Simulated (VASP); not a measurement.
Output of a VASP run:

### OUTCAR
```
 ion  position               nearest neighbor table
   1  0.010  0.007  0.011-   2 2.41   3 2.45   2 2.46   3 2.46   2 2.47   3 2.49   3 2.51   2 2.52
                             3 2.52   3 2.55   2 2.56   2 2.57
   2  0.659  0.329  0.490-   3 1.76   3 1.77   3 1.78   1 2.41   1 2.46   1 2.47   1 2.52   1 2.56
                             1 2.57
   3  0.330  0.664  0.499-   2 1.76   2 1.77   2 1.78   1 2.45   1 2.46   1 2.49   1 2.51   1 2.52
                             1 2.55
  LATTYP: Found a hexagonal cell.
 ALAT       =     3.0627600000
 C/A-ratio  =     1.1495742402
 Subroutine PRICEL returns:
 Original cell was already a primitive cell.
 Subroutine GETGRP returns: Found  1 space group operations
The static configuration has the point symmetry C_1 .
The dynamic configuration has the point symmetry C_1 .
 Subroutine INISYM returns: Found  1 space group operations
 Subroutine IBZKPT returns following result:
 Found    485 irreducible k-points:

 Following reciprocal coordinates:
            Coordinates               Weight
  0.000000  0.000000  0.000000      1.000000
  0.090909 -0.000000  0.000000      2.000000
  0.000000  0.090909  0.000000      2.000000
 -0.090909  0.090909  0.000000      2.000000
  0.181818 -0.000000  0.000000      2.000000
  0.000000  0.181818  0.000000      2.000000
 -0.181818  0.181818  0.000000      2.000000
  0.272727 -0.000000  0.000000      2.000000
  0.000000  0.272727  0.000000      2.000000
 -0.272727  0.272727  0.000000      2.000000
  0.363636  0.000000  0.000000      2.000000
  0.000000  0.363636  0.000000      2.000000
 -0.363636  0.363636  0.000000      2.000000
  0.454545  0.000000  0.000000      2.000000
  0.000000  0.454545  0.000000      2.000000
 -0.454545  0.454545  0.000000      2.000000
  0.090909  0.090909  0.000000      2.000000
 -0.090909  0.181818  0.000000      2.000000
 -0.181818  0.090909  0.000000      2.000000
  0.181818  0.090909  0.000000      2.000000
 -0.090909  0.272727  0.000000      2.000000
 -0.272727  0.181818  0.000000      2.000000
 -0.181818  0.272727  0.000000      2.000000
  0.090909  0.181818  0.000000      2.000000
  0.272727 -0.090909  0.000000      2.000000
  0.272727  0.090909  0.000000      2.000000
 -0.090909  0.363636  0.000000      2.000000
 -0.363636  0.272727  0.000000      2.000000
 -0.272727  0.363636  0.000000      2.000000
  0.090909  0.272727  0.000000      2.000000
  0.363636 -0.090909  0.000000      2.000000
  0.363636  0.090909  0.000000      2.000000
 -0.090909  0.454545  0.000000      2.000000
 -0.454545  0.363636  0.000000      2.000000
 -0.363636  0.454545  0.000000      2.000000
  0.090909  0.363636  0.000000      2.000000
  0.454545 -0.090909  0.000000      2.000000
  0.454545  0.090909  0.000000      2.000000
 -0.090909 -0.454545  0.000000      2.000000
  0.454545  0.454545  0.000000      2.000000
   k-points           NKPTS =    485   k-points in BZ     NKDIM =    485   number of bands    NBANDS=      8
   number of dos      NEDOS =    301   number of ions     NIONS =      3
   total plane-waves  NPLWV =   9600
   dimension x,y,z NGX =    20 NGY =   20 NGZ =   24
   dimension x,y,z NGXF=    40 NGYF=   40 NGZF=   48
   ions per type =               1   2
   PREC   = accura    normal or accurate (medium, high low for compatibility)
   ISTART =      0    job   : 0-new  1-cont  2-samecut
   ICHARG =      2    charge: 1-file 2-atom 10-const
   ISPIN  =      1    spin polarized calculation?
   LNONCOLLINEAR =      F non collinear calculations
   LSORBIT =      F    spin-orbit coupling
   INIWAV =      1    electr: 0-lowe 1-rand  2-diag
   ENCUT  =  400.0 eV  29.40 Ry    5.42 a.u.   4.99  4.99  5.74*2*pi/ulx,y,z
   NELM   =    100;   NELMIN=  2; NELMDL= -5     # of ELM steps
   EDIFF  = 0.1E-05   stopping-criterion for ELM
   LREAL  =      F    real-space projection
   NLSPLINE    = F    spline interpolate recip. space projectors
   LMAXMIX     =    2 max onsite mixed and CHGCAR
...
```

### OSZICAR
```
       N       E                     dE             d eps       ncg     rms          rms(c)
DAV:   1     0.224205834330E+00    0.22421E+00   -0.34381E+03  8592   0.671E+02
DAV:   2    -0.168697108133E+02   -0.17094E+02   -0.16160E+02 11408   0.931E+01
DAV:   3    -0.170552280657E+02   -0.18552E+00   -0.18441E+00  9984   0.117E+01
DAV:   4    -0.170555386210E+02   -0.31056E-03   -0.31040E-03 12176   0.413E-01
DAV:   5    -0.170555389517E+02   -0.33063E-06   -0.33063E-06 10056   0.705E-03    0.534E+00
DAV:   6    -0.155695914667E+02    0.14859E+01   -0.25043E+00  8800   0.867E+00    0.252E+00
DAV:   7    -0.153198813507E+02    0.24971E+00   -0.11907E+00 10176   0.589E+00    0.763E-01
DAV:   8    -0.153202656145E+02   -0.38426E-03   -0.73298E-02  8640   0.184E+00    0.294E-01
DAV:   9    -0.153149831381E+02    0.52825E-02   -0.17763E-02  9320   0.730E-01    0.492E-02
DAV:  10    -0.153149839241E+02   -0.78598E-06   -0.80323E-04 11624   0.192E-01    0.228E-02
DAV:  11    -0.153149648947E+02    0.19029E-04   -0.12079E-04  8832   0.665E-02    0.330E-03
DAV:  12    -0.153149643662E+02    0.52851E-06   -0.40066E-06  9664   0.134E-02
   1 F= -.15314964E+02 E0= -.15304544E+02  d E =-.208412E-01
```

**OUTCAR**
```
------------------------ aborting loop because EDIFF is reached ----------------------------------------
  FORCE on cell =-STRESS in cart. coord.  units (eV):
  Direction    XX          YY          ZZ          XY          YZ          ZX
  --------------------------------------------------------------------------------------
  Total        0.3601382      0.3762312      0.1205821     -0.0415161      0.0423986      0.0484523
  in kB       20.1731272     21.0745724      6.7544039     -2.3255205      2.3749583      2.7140529
  external PRESSURE =      16.0007012 kB  Pullay stress =       0.0000000 kB
  volume of cell :       28.60
      direct lattice vectors                 reciprocal lattice vectors
     3.062760000  0.000000000  0.000000000     0.326502893  0.188506531  0.000000000
    -1.531380000  2.652428000  0.000000000     0.000000000  0.377013061  0.000000000
     0.000000000  0.000000000  3.520870000     0.000000000  0.000000000  0.284020711
 POSITION                                       TOTAL-FORCE (eV/Angst)
 -----------------------------------------------------------------------------------
      0.02082      0.01912      0.03886        -0.153180     -0.139838     -0.406933
      1.51479      0.87296      1.72485         0.162862      0.090246      0.509961
     -0.00423      1.76035      1.75716        -0.009682      0.049591     -0.103028
 -----------------------------------------------------------------------------------
    total drift:                               -0.000005     -0.000006      0.000020
  FREE ENERGIE OF THE ION-ELECTRON SYSTEM (eV)
  ---------------------------------------------------
  free  energy   TOTEN  =       -15.3149643662 eV

  energy  without entropy=      -15.2941231592  energy(sigma->0) =      -15.30454376
```
(Selected blocks of OUTCAR.)

**POSCAR**
```
MgB2
1
    3.0627600000     0.0000000000     0.0000000000
   -1.5313800000     2.6524280000     0.0000000000
    0.0000000000     0.0000000000     3.5208700000
Mg B
1 2
Direct
  0.0104010000   0.0072080000   0.0110370000
  0.6591410000   0.3291160000   0.4898940000
  0.3304580000   0.6636760000   0.4990690000
```

### Question
Reconstruct the remaining input files.

### Answer
Several could match; the one computed here: the input of the run itself, PBE GGA, plane waves, VASP's PBE PAW potentials (set 64).

**KPOINTS**
```
Automatic mesh
0
Gamma
11 11 8
0 0 0
```

**INCAR**
```
SYSTEM = MgB2
PREC = Accurate
ENCUT = 400
EDIFF = 1E-6
NELM = 100
ALGO = Normal
LREAL = .FALSE.
LASPH = .TRUE.
ISMEAR = 0
SIGMA = 0.272
GGA = PE
LWAVE = .FALSE.
LCHARG = .FALSE.
ISIF = 2
```

POTCAR, in this order: Mg B (PBE.64 set). Program: vasp_std.

At this cut-off the stress carries a Pulay error, which pulls relaxed volumes low.

The structure comes from a computed database's MgB2 entry; how it stands against other phases isn't given here. The cell was not relaxed at this level, atoms are displaced from their ideal sites.
